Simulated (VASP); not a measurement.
These are PBEsol GGA, VASP's PBE PAW potentials (set 64) (plane waves; VASP) values and carry that method's errors.

The input files of a VASP run:

### POSCAR
```
KBr
1
    0.0000000000     2.8339283601     2.8339283601
    2.8339283601     0.0000000000     2.8339283601
    2.8339283601     2.8339283601     0.0000000000
K Br
1 1
Direct
  0.0000000000   0.0000000000   0.0000000000
  0.5000000000   0.5000000000   0.5000000000
```

### INCAR
```
SYSTEM=KBr
PREC=Accurate; ENCUT=500; LREAL=.FALSE.
LASPH=.TRUE.
EDIFF=1E-6; NELM=100; ALGO=Normal
LMAXMIX=4
ISMEAR=0; SIGMA=0.05
GGA=PS
IBRION=2; NSW=40; ISIF=3
EDIFFG=-0.02; PSTRESS=300
LWAVE=.FALSE.; LCHARG=.FALSE.
```

File KPOINTS:
```
Automatic mesh
0
Gamma
8 8 8
0 0 0
```

POTCAR, in this order: K_sv Br (PBE.64 set). Program: vasp_std.

Output of the run:

OUTCAR:
```
 ion  position               nearest neighbor table
   1  0.000  0.000  0.000-   2 2.83   2 2.83   2 2.83   2 2.83   2 2.83   2 2.83
   2  0.500  0.500  0.500-   1 2.83   1 2.83   1 2.83   1 2.83   1 2.83   1 2.83
  LATTYP: Found a face centered cubic cell.
 ALAT       =     5.6678567202
 Subroutine PRICEL returns:
 Original cell was already a primitive cell.
 Subroutine GETGRP returns: Found 48 space group operations
The static configuration has the point symmetry O_h .
The dynamic configuration has the point symmetry O_h .
 Subroutine INISYM returns: Found 48 space group operations
 Subroutine IBZKPT returns following result:
 Found     29 irreducible k-points:

 Following reciprocal coordinates:
            Coordinates               Weight
  0.000000  0.000000  0.000000      1.000000
  0.125000  0.000000  0.000000      8.000000
  0.250000  0.000000  0.000000      8.000000
  0.375000  0.000000  0.000000      8.000000
  0.500000  0.000000  0.000000      4.000000
  0.125000  0.125000  0.000000      6.000000
  0.250000  0.125000  0.000000     24.000000
  0.375000  0.125000  0.000000     24.000000
  0.500000  0.125000  0.000000     24.000000
...
```

File OSZICAR:
```
       N       E                     dE             d eps       ncg     rms          rms(c)
DAV:   1     0.105801474850E+03    0.10580E+03   -0.74927E+03   696   0.121E+03
DAV:   2    -0.485322133777E+00   -0.10629E+03   -0.99373E+02   880   0.292E+02
DAV:   3    -0.540436204407E+01   -0.49190E+01   -0.48941E+01   896   0.576E+01
DAV:   4    -0.559024140890E+01   -0.18588E+00   -0.18561E+00  1152   0.988E+00
DAV:   5    -0.559161762375E+01   -0.13762E-02   -0.13761E-02   872   0.100E+00    0.904E+00
DAV:   6    -0.545301407181E+01    0.13860E+00   -0.21922E-01   836   0.331E+00    0.622E+00
DAV:   7    -0.544286582976E+01    0.10148E-01   -0.16533E-01   880   0.282E+00    0.151E+00
DAV:   8    -0.544177716313E+01    0.10887E-02   -0.25261E-02   848   0.155E+00    0.245E-01
DAV:   9    -0.544186727492E+01   -0.90112E-04   -0.82836E-04   880   0.233E-01    0.136E-01
DAV:  10    -0.544198488403E+01   -0.11761E-03   -0.29773E-04   832   0.160E-01    0.106E-01
DAV:  11    -0.544197082450E+01    0.14060E-04   -0.67833E-05   888   0.816E-02    0.144E-02
DAV:  12    -0.544197122111E+01   -0.39662E-06   -0.40068E-06   912   0.172E-02
   1 F= 0.30813189E+01 E0= 0.30813189E+01  d E =0.308132E+01
       N       E                     dE             d eps       ncg     rms          rms(c)
DAV:   1    -0.758754236257E+01   -0.21456E+01   -0.99356E+01   856   0.109E+02    0.180E+01
DAV:   2    -0.444425682411E+01    0.31433E+01   -0.58250E+00   768   0.284E+01    0.558E+00
DAV:   3    -0.361781167565E+01    0.82645E+00   -0.31507E+00  1212   0.160E+01    0.287E+00
DAV:   4    -0.364086430554E+01   -0.23053E-01   -0.65693E-02  1092   0.172E+00    0.185E+00
DAV:   5    -0.366540164060E+01   -0.24537E-01   -0.40174E-02  1112   0.126E+00    0.346E-01
DAV:   6    -0.366696642814E+01   -0.15648E-02   -0.24671E-03  1208   0.445E-01    0.586E-02
DAV:   7    -0.366697590768E+01   -0.94795E-05   -0.40201E-05   828   0.626E-02    0.427E-02
DAV:   8    -0.366697655818E+01   -0.65050E-06   -0.25262E-06   892   0.190E-02
   2 F= 0.32259798E+01 E0= 0.32259798E+01  d E =0.144661E+00
       N       E                     dE             d eps       ncg     rms          rms(c)
DAV:   1    -0.604607239456E+01   -0.23791E+01   -0.31168E+01   804   0.617E+01    0.778E+00
DAV:   2    -0.518207854683E+01    0.86399E+00   -0.26490E+00  1024   0.160E+01    0.509E+00
DAV:   3    -0.487871214873E+01    0.30337E+00   -0.60141E-01  1244   0.694E+00    0.439E+00
DAV:   4    -0.486588252117E+01    0.12830E-01   -0.60025E-02  1188   0.162E+00    0.196E+00
DAV:   5    -0.486614184723E+01   -0.25933E-03   -0.43867E-02  1164   0.138E+00    0.179E-01
DAV:   6    -0.486632637349E+01   -0.18453E-03   -0.46308E-04   820   0.190E-01    0.435E-02
DAV:   7    -0.486632277664E+01    0.35968E-05   -0.25758E-05  1100   0.404E-02    0.878E-03
DAV:   8    -0.486632130147E+01    0.14752E-05   -0.91755E-07   600   0.111E-02    0.520E-03
DAV:   9    -0.486632188829E+01   -0.58682E-06   -0.17976E-06   828   0.730E-03
   3 F= 0.29529011E+01 E0= 0.29529011E+01  d E =-.128418E+00
       N       E                     dE             d eps       ncg     rms          rms(c)
DAV:   1    -0.484786523684E+01    0.18456E-01   -0.12376E-02   864   0.122E+00    0.129E-01
DAV:   2    -0.484749404515E+01    0.37119E-03   -0.91609E-04   864   0.321E-01    0.742E-02
DAV:   3    -0.484737740299E+01    0.11664E-03   -0.41779E-04  1188   0.187E-01    0.568E-02
DAV:   4    -0.484738491926E+01   -0.75163E-05   -0.10539E-05   880   0.366E-02    0.212E-02
DAV:   5    -0.484738766933E+01   -0.27501E-05   -0.11177E-05  1120   0.203E-02    0.373E-03
DAV:   6    -0.484738793111E+01   -0.26178E-06   -0.93753E-08   460   0.253E-03
   4 F= 0.29527725E+01 E0= 0.29527725E+01  d E =-.128546E+00
```

**OUTCAR**
```
------------------------ aborting loop because EDIFF is reached ----------------------------------------
  FORCE on cell =-STRESS in cart. coord.  units (eV):
  Direction    XX          YY          ZZ          XY          YZ          ZX
  --------------------------------------------------------------------------------------
  Total        7.7895445      7.7895445      7.7895445      0.0000000      0.0000000      0.0000000
  in kB      299.5917043    299.5917043    299.5917043      0.0000000      0.0000000      0.0000000
  external PRESSURE =      -0.4082957 kB  Pullay stress =     300.0000000 kB
  volume of cell :       41.66
      direct lattice vectors                 reciprocal lattice vectors
     0.000000000  2.751403522  2.751403522    -0.181725434  0.181725434  0.181725434
     2.751403522  0.000000000  2.751403522     0.181725434 -0.181725434  0.181725434
     2.751403522  2.751403522  0.000000000     0.181725434  0.181725434 -0.181725434
  FREE ENERGIE OF THE ION-ELECTRON SYSTEM (eV)
  ---------------------------------------------------
  free  energy   TOTEN  =        -4.8473879311 eV

  energy  without entropy=       -4.8473879311  energy(sigma->0) =       -4.84738793
  enthalpy is  TOTEN    =         2.9527724876 eV   P V=        7.8001604187

 reached required accuracy - stopping structural energy minimisation
```
(Selected blocks of OUTCAR.)

### CONTCAR
```
KBr
   1.00000000000000
     0.0000000000000000    2.7514035218100865    2.7514035218100865
     2.7514035218100865    0.0000000000000000    2.7514035218100865
     2.7514035218100865    2.7514035218100865    0.0000000000000000
  K               Br
     1     1
Direct
     0.0000000000000000    1.0000000000000000    1.0000000000000000
     0.5000000000000000    0.5000000000000000    0.5000000000000000
```

File OUTCAR:
```
 val. band max:        1.4734731626   @ k =   0.0000   0.0000   0.0000

 cond. band min:       5.6516860011   @ k =   0.5000   0.5000   0.0000


 Fermi energy:         1.7351103487

 k-point     1 :       0.0000    0.0000    0.0000
  band No.  band energies     occupation
      1     -25.6497      2.00000
      2     -11.9672      2.00000
      3      -9.2060      2.00000
      4      -9.2060      2.00000
      5      -9.2060      2.00000
      6       1.4735      2.00000
      7       1.4735      2.00000
      8       1.4735      2.00000
      9       7.7584      0.00000
     10       8.3178      0.00000
     11       8.3178      0.00000
     12       8.3178      0.00000

 k-point     2 :       0.1250    0.0000    0.0000
  band No.  band energies     occupation
      1     -25.6350      2.00000
      2     -12.1029      2.00000
      3      -9.2077      2.00000
      4      -9.2077      2.00000
      5      -9.0328      2.00000
      6       0.9158      2.00000
      7       1.2515      2.00000
      8       1.2515      2.00000
      9       8.0857      0.00000
     10       8.6362      0.00000
     11       8.6362      0.00000
     12       8.6394      0.00000

 k-point     3 :       0.2500    0.0000    0.0000
  band No.  band energies     occupation
      1     -25.5994      2.00000
      2     -12.3857      2.00000
      3      -9.2112      2.00000
      4      -9.2112      2.00000
      5      -8.6494      2.00000
      6      -0.1562      2.00000
      7       0.7832      2.00000
      8       0.7832      2.00000
      9       8.1042      0.00000
     10       9.5184      0.00000
     11       9.5184      0.00000
     12      10.2041      0.00000

 k-point     4 :       0.3750    0.0000    0.0000
  band No.  band energies     occupation
      1     -25.5634      2.00000
      2     -12.6276      2.00000
      3      -9.2142      2.00000
      4      -9.2142      2.00000
      5      -8.2885      2.00000
      6      -1.0363      2.00000
...
```

Energy and stress use the plane-wave basis of the starting cell.

The compound is KBr in the rock salt structure. This run relaxes it under an external pressure of 30 GPa, where rock salt is a hypothetical phase: real KBr changes to the CsCl structure at far lower pressure. Symmetry was kept, so distortions that lower it aren't found.
